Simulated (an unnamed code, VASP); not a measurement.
# Cross-check of Zr2CO2 (twisted Zr2CO2 MXene alternating trilayer, 21.79 deg) between VASP and the unnamed code, part 2 of 2

Wanted: the spread between two codes on one cell, functional and k mesh. Of the first pair: The structure shown is the start of the unnamed-code relaxation below; VASP solves that cell, so the two are compared at the walk's first step.

VASP 6.6.1 and the unnamed code.

So far. Step 4 (Comparison): The forces differ by 9.2 meV/Å r.m.s., which is 3.7 % of the r.m.s. force of 0.250 eV/Å (both taken over all components). Where the cell holds vacuum, a pressure given here is an average over it and none of the material. Step 5 (unnamed code: relaxation, PBE with D3(BJ)): This is the run of step 2 again, met here at its other cell.

## Step 6: VASP: single point, PBE with D3(BJ), relaxed atoms in a fixed cell, pair 2

Level of this step: PBE with D3(BJ); plane waves and PAW (C, Zr_sv, O) (VASP).

The same cell, functional and mesh now go to VASP, with its own data sets.

The input, INCAR:

```
SYSTEM = Zr2CO2
PREC = Accurate
ENCUT = 520
EDIFF = 1E-06
NELM = 120
ISMEAR = 0
SIGMA = 0.01
LREAL = Auto
ALGO = Normal
GGA = PE
IVDW = 12
NBANDS = 496
LASPH = .TRUE.
LORBIT = 11
LWAVE = .FALSE.
LCHARG = .FALSE.
ISIF = 2
GGA_COMPAT = .FALSE.
EFERMI = MIDGAP
NCORE = 2
```

The input, POSCAR:

```
Zr2CO2
1.0
    8.7574000000      0.0000000000      0.0000000000
   -4.3787000000      7.5841300000      0.0000000000
    0.0000000000      0.0000000000     33.5900000000
C Zr O
21 42 42
Direct
    0.0011100000      0.0008800000      0.2799700000
    0.1440900000      0.4296200000      0.2798500000
    0.2868600000      0.8579100000      0.2798600000
    0.4294900000      0.2863700000      0.2798000000
    0.5724000000      0.7151600000      0.2798600000
    0.7156800000      0.1437700000      0.2798200000
    0.8582500000      0.5725800000      0.2798100000
    0.1421500000      0.7136800000      0.5001000000
    0.9991800000      0.9991600000      0.5001300000
    0.2846100000      0.4275700000      0.5001000000
    0.5707300000      0.8561500000      0.5001000000
    0.4276100000      0.1421500000      0.5001700000
    0.7137300000      0.5707000000      0.5001700000
    0.8561600000      0.2845800000      0.5001700000
    0.0004900000      0.0002100000      0.7201100000
    0.1433900000      0.4285000000      0.7202500000
    0.2860000000      0.8573600000      0.7202700000
    0.4292400000      0.2859600000      0.7202200000
    0.5722100000      0.7147600000      0.7202600000
    0.7148000000      0.1432200000      0.7202200000
    0.8575400000      0.5714400000      0.7202200000
    0.1917100000      0.2385000000      0.3215200000
    0.2390300000      0.0482200000      0.2384700000
    0.3343100000      0.6672700000      0.3212000000
    0.3819200000      0.4767400000      0.2383800000
    0.4771600000      0.0955100000      0.3211100000
    0.5248600000      0.9053200000      0.2383900000
    0.6197300000      0.5244800000      0.3211000000
    0.6676800000      0.3339400000      0.2382600000
    0.7630400000      0.9533900000      0.3215300000
[... 69 atom lines left out ...]
    0.8100400000      0.7621500000      0.7892600000
    0.7623000000      0.9539300000      0.6511300000
    0.9528800000      0.1906600000      0.7892600000
    0.9053000000      0.3806800000      0.6512600000
    0.0957300000      0.6192800000      0.7893000000
    0.0467000000      0.8083200000      0.6511500000
```

The input, KPOINTS:

```
Automatic mesh
0
Gamma
1 1 1
0 0 0
```

The projector-augmented-wave data sets are C, Zr_sv and O (PBE family, release 64).

Command:

```bash
$ mpirun -np 8 vasp_gam
```

Numbers of over 12 decimals in the logs are rounded to 6 here.

What it wrote:

```text
[... set-up lines as in an earlier step ...]
 entering main loop
       N       E                     dE             d eps       ncg     rms          rms(c)
DAV:   1     0.132289441659E+05    0.13229E+05   -0.48917E+05  1040   0.171E+03
DAV:   2     0.563431662221E+03   -0.12666E+05   -0.12280E+05  1472   0.512E+02
DAV:   3    -0.105936037115E+04   -0.16228E+04   -0.16018E+04  1272   0.177E+02
DAV:   4    -0.118416693187E+04   -0.12481E+03   -0.12462E+03  1520   0.448E+01
[...]
DAV:  26    -0.993915829283E+03   -0.48503E-05   -0.25470E-07   640   0.449E-04    0.206E-04
DAV:  27    -0.993915830371E+03   -0.10875E-05   -0.47068E-08   608   0.290E-04    0.113E-04
DAV:  28    -0.993915830758E+03   -0.38724E-06   -0.10572E-08   592   0.185E-04
   1 F= -.10198327E+04 E0= -.10198327E+04  d E =0.000000E+00
```

Hardware: 8 MPI ranks of Intel Xeon 6975P-C (Granite Rapids), shared host.

OUTCAR, selected parts (step 6):

```text
  FREE ENERGIE OF THE ION-ELECTRON SYSTEM (eV)
  ---------------------------------------------------
  free  energy   TOTEN  =     -1019.8326805353 eV

  energy  without entropy=    -1019.8326805353  energy(sigma->0) =    -1019.83268054
```

## Step 7: Differences

The two programs side by side:

| quantity | unnamed code | VASP | difference |
| --- | --- | --- | --- |
| gap on the k mesh (eV) | 1.567 | 1.565 | +0.002 |

The largest component of a force difference here is 27 meV/Å. A gap on the mesh is an upper bound, since the band edges may lie between its points. Where the cell holds vacuum, a pressure given here is an average over it and none of the material.

## Step 8: VASP: single point, PBE with D3(BJ), pair 3

With cell and atoms fixed, the geometry can't cause a difference; cores, projectors, grids and the points listed under the comparison can.

INCAR is that of step 6.

The input, POSCAR:

```
Zr2CO2
1.0
    8.7574000000      0.0000000000      0.0000000000
   -4.3787000000      7.5841300000      0.0000000000
    0.0000000000      0.0000000000     33.5900000000
C Zr O
21 42 42
Direct
    0.0011700000      0.9995900000      0.2769300000
    0.1419100000      0.4286500000      0.2765600000
    0.2846500000      0.8566800000      0.2773000000
    0.4304600000      0.2853600000      0.2771900000
    0.5718900000      0.7141900000      0.2769300000
    0.7156700000      0.1430800000      0.2769600000
    0.8588100000      0.5719900000      0.2766500000
    0.1432700000      0.7137300000      0.5004700000
    0.9993600000      0.0004100000      0.5008900000
    0.2867900000      0.4272600000      0.4998000000
    0.5687500000      0.8569700000      0.4997800000
    0.4293800000      0.1423100000      0.5009600000
    0.7148900000      0.5698100000      0.5003400000
    0.8579300000      0.2841500000      0.4998700000
    0.9982700000      0.9994200000      0.7227700000
    0.1437500000      0.4298900000      0.7229500000
    0.2873300000      0.8585900000      0.7231500000
    0.4282400000      0.2875200000      0.7237400000
    0.5704800000      0.7142500000      0.7231900000
    0.7146100000      0.1450200000      0.7233800000
    0.8593200000      0.5705600000      0.7225600000
    0.1893100000      0.2349500000      0.3174200000
    0.2389900000      0.0476300000      0.2361400000
    0.3305600000      0.6650900000      0.3175600000
    0.3848000000      0.4783100000      0.2364100000
    0.4771300000      0.0953500000      0.3175600000
    0.5235600000      0.9038800000      0.2363200000
    0.6179900000      0.5229500000      0.3172900000
    0.6668800000      0.3320100000      0.2361200000
    0.7650500000      0.9533500000      0.3177800000
[... 69 atom lines left out ...]
    0.8097000000      0.7637200000      0.7915500000
    0.7623900000      0.9503300000      0.6547500000
    0.9509600000      0.1878100000      0.7916200000
    0.9063400000      0.3805400000      0.6550200000
    0.0973500000      0.6202400000      0.7919800000
    0.0503400000      0.8122300000      0.6545900000
```

KPOINTS is that of step 6.

Command:

```bash
$ mpirun -np 8 vasp_gam
```

What it wrote:

```text
[... set-up lines as in an earlier step ...]
 entering main loop
       N       E                     dE             d eps       ncg     rms          rms(c)
DAV:   1     0.132409614166E+05    0.13241E+05   -0.48926E+05  1040   0.171E+03
DAV:   2     0.560679913002E+03   -0.12680E+05   -0.12309E+05  1448   0.512E+02
DAV:   3    -0.105802518126E+04   -0.16187E+04   -0.15961E+04  1280   0.178E+02
DAV:   4    -0.118494465156E+04   -0.12692E+03   -0.12673E+03  1520   0.449E+01
[...]
DAV:  26    -0.993563442392E+03   -0.41112E-05   -0.25175E-07   616   0.519E-04    0.211E-04
DAV:  27    -0.993563443687E+03   -0.12956E-05   -0.97847E-08   608   0.357E-04    0.158E-04
DAV:  28    -0.993563444025E+03   -0.33740E-06   -0.34855E-08   592   0.231E-04
   1 F= -.10192810E+04 E0= -.10192810E+04  d E =0.000000E+00
```

OUTCAR, selected parts (step 8):

```text
  FREE ENERGIE OF THE ION-ELECTRON SYSTEM (eV)
  ---------------------------------------------------
  free  energy   TOTEN  =     -1019.2810272107 eV

  energy  without entropy=    -1019.2810272107  energy(sigma->0) =    -1019.28102721
```

## Step 9: unnamed code: single point, PBE with D3(BJ), pair 3

The same cell, functional and mesh now go to the unnamed code, which takes its cutoff from its data sets.

The cell is taken from a series of runs on this material, whose earlier steps may have relaxed, scaled, displaced or heated it; both programs get it as it stands.

The input, input.yaml:

```yaml
crystal:
  lattice:
    - [8.7574, 0.0, 0.0]
    - [-4.3787, 7.58413, 0.0]
    - [0.0, 0.0, 33.59]
  atoms:
    - { symbol: C, position: [0.00117, 0.99959, 0.27693] }
    - { symbol: Zr, position: [0.18931, 0.23495, 0.31742] }
    - { symbol: Zr, position: [0.23899, 0.04763, 0.23614] }
    - { symbol: O, position: [0.23534, 0.04626, 0.34512] }
    - { symbol: O, position: [0.19164, 0.23946, 0.20827] }
    - { symbol: C, position: [0.14191, 0.42865, 0.27656] }
    - { symbol: Zr, position: [0.33056, 0.66509, 0.31756] }
    - { symbol: Zr, position: [0.3848, 0.47831, 0.23641] }
    - { symbol: O, position: [0.38171, 0.47669, 0.34586] }
    - { symbol: O, position: [0.3351, 0.66748, 0.20853] }
    - { symbol: C, position: [0.28465, 0.85668, 0.2773] }
    - { symbol: Zr, position: [0.47713, 0.09535, 0.31756] }
    - { symbol: Zr, position: [0.52356, 0.90388, 0.23632] }
    - { symbol: O, position: [0.52396, 0.9049, 0.34558] }
    - { symbol: O, position: [0.47549, 0.09895, 0.20831] }
    - { symbol: C, position: [0.43046, 0.28536, 0.27719] }
    - { symbol: Zr, position: [0.61799, 0.52295, 0.31729] }
    - { symbol: Zr, position: [0.66688, 0.33201, 0.23612] }
    - { symbol: O, position: [0.66826, 0.33377, 0.34515] }
    - { symbol: O, position: [0.61877, 0.52471, 0.2087] }
    - { symbol: C, position: [0.57189, 0.71419, 0.27693] }
    - { symbol: Zr, position: [0.76505, 0.95335, 0.31778] }
    - { symbol: Zr, position: [0.81055, 0.76199, 0.23633] }
    - { symbol: O, position: [0.81293, 0.76325, 0.3447] }
    - { symbol: O, position: [0.7628, 0.95276, 0.20831] }
    - { symbol: C, position: [0.71567, 0.14308, 0.27696] }
    - { symbol: Zr, position: [0.90499, 0.37996, 0.31734] }
    - { symbol: Zr, position: [0.94948, 0.1904, 0.23582] }
    - { symbol: O, position: [0.95357, 0.19004, 0.34424] }
    - { symbol: O, position: [0.90351, 0.38189, 0.20833] }
[... 69 atom lines left out ...]
    - { symbol: O, position: [0.90634, 0.38054, 0.65502] }
    - { symbol: C, position: [0.85932, 0.57056, 0.72256] }
    - { symbol: Zr, position: [0.04897, 0.81131, 0.764] }
    - { symbol: Zr, position: [0.0964, 0.61956, 0.6821] }
    - { symbol: O, position: [0.09735, 0.62024, 0.79198] }
    - { symbol: O, position: [0.05034, 0.81223, 0.65459] }
kpoints:
  mp_grid: { grid: [1, 1, 1] }
hamiltonian:
  xc: pbe
  dispersion: d3bj
scf:
  occupations: { method: fixed }
output:
  forces: true
  populations: true
  dos:
    method: { smearing: { sigma: 0.08 } }
    de: 0.1
    projected:
      site_lists:
        C: [C]
        O: [O]
        Zr: [Zr]
        layer_1: [0, 1, 2, 3, 4, 5, 6, 7, 8, 9, 10, 11, 12, 13, 14, 15, 16, 17, 18, 19, 20, 21, 22, 23, 24, 25, 26, 27, 28, 29, 30, 31, 32, 33, 34]
        layer_2: [35, 36, 37, 38, 39, 40, 41, 42, 43, 44, 45, 46, 47, 48, 49, 50, 51, 52, 53, 54, 55, 56, 57, 58, 59, 60, 61, 62, 63, 64, 65, 66, 67, 68, 69]
        layer_3: [70, 71, 72, 73, 74, 75, 76, 77, 78, 79, 80, 81, 82, 83, 84, 85, 86, 87, 88, 89, 90, 91, 92, 93, 94, 95, 96, 97, 98, 99, 100, 101, 102, 103, 104]
  eigenvalues: true
```

Command:

```bash
$ dft run input.yaml --threads 4 --pin off --max-ram 8192MiB --backend cpu --events-out ev --progress --plain --runs-dir out
```

What it wrote:

```text
[...]
Crystal: 105 atoms, lattice volume = 2230.956 Å³
Basis set: ecut = 420 eV, 43643 PW (Γ), exchange–correlation on 120×120×450 points (8 copies of the dense FFT grid, shifted against one another)
Bands: 525, of which v1, the nominal top of the filled ones, is band 420 counted from 1 (419 counted from 0)
Symmetry: 1 space group operations
[...]
k-points: 1
[...]
--- Löwdin populations: 105 sites ---
  site symbol       q [e]
     0      C      4.8941
     1     Zr     10.8412
     2     Zr     10.8287
     3      O      6.6298
     4      O      6.6488
     5      C      4.9013
     6     Zr     10.8391
     7     Zr     10.8344
[...]
101     Zr     10.8272
   102     Zr     10.8367
   103      O      6.6479
   104      O      6.6381
  spilling = 0.003993 (of n_electrons = 840.000000)
[key lines of the parts left out:]
SCF converged after 11 iterations
Free energy (F): -204977.422797 eV
Fermi energy:    5.309219 eV
```

Run time: 58 s. Hardware: 4 threads of Arm Neoverse V2, shared host.

## Step 10: Side by side

Both answers:

| quantity | unnamed code | VASP | difference |
| --- | --- | --- | --- |
| gap on the k mesh (eV) | 1.518 | 1.516 | +0.002 |

Forces on 10 of the 105 atoms, those with the largest forces and the largest differences (eV/Å; atoms numbered as in POSCAR):

| atom | unnamed code x, y, z | VASP x, y, z |
| --- | --- | --- |
| Zr22 | 0.226, 0.399, 0.592 | 0.229, 0.405, 0.587 |
| Zr24 | 0.227, 0.123, 0.797 | 0.231, 0.123, 0.792 |
| Zr25 | -0.271, -0.388, -0.621 | -0.275, -0.391, -0.617 |
| Zr26 | -0.036, -0.196, 0.755 | -0.038, -0.196, 0.753 |
| Zr28 | 0.091, -0.017, 0.767 | 0.092, -0.016, 0.765 |
| Zr30 | -0.411, -0.360, 0.551 | -0.416, -0.364, 0.546 |
| Zr33 | 0.605, -0.023, -0.543 | 0.609, -0.021, -0.540 |
| O72 | -0.364, -0.062, 0.212 | -0.370, -0.067, 0.238 |
| O88 | 0.195, 0.213, 0.184 | 0.198, 0.216, 0.211 |
| O101 | -0.190, 0.279, -0.108 | -0.194, 0.282, -0.134 |

The forces differ by 9.1 meV/Å r.m.s., which is 3.7 % of the r.m.s. force of 0.250 eV/Å (both taken over all components). A gap on the mesh is an upper bound, since the band edges may lie between its points. Where the cell holds vacuum, a pressure given here is an average over it and none of the material.

## Step 11: Results

```
r.m.s. force difference (single point, PBE with D3(BJ), start cell, pair 1)                            : 3.7 % of the r.m.s. force
difference in gap on the k mesh (single point, PBE with D3(BJ), relaxed atoms in a fixed cell, pair 2) : 0.0021 eV
r.m.s. force difference (single point, PBE with D3(BJ), relaxed atoms in a fixed cell, pair 2)         : 8.9 meV/Å
r.m.s. force difference (single point, PBE with D3(BJ), pair 3)                                        : 3.7 % of the r.m.s. force
```

In words: The r.m.s. force difference is 3.7 % of the r.m.s. force (single point, PBE with D3(BJ), start cell, pair 1), beyond the 3 % picked in this series as the mark of a large difference. How closely two codes agree says nothing of how well the functional describes the real material.

[Lines on the potential files, build, host, timing and source positions are cut from VASP's logs without a mark.]

[Logs are printed without paths, hosts, clocks, repeated set-up lines and the standing remarks that a program may print on its own settings, such as how far it seeks lower states.]

[Hosts, paths, dates, database ids (printed as entryN), source tags and the programs' standing remarks are cut or masked in the printed files.]

[VASP runs that did not converge can be left out without a line of their own.]
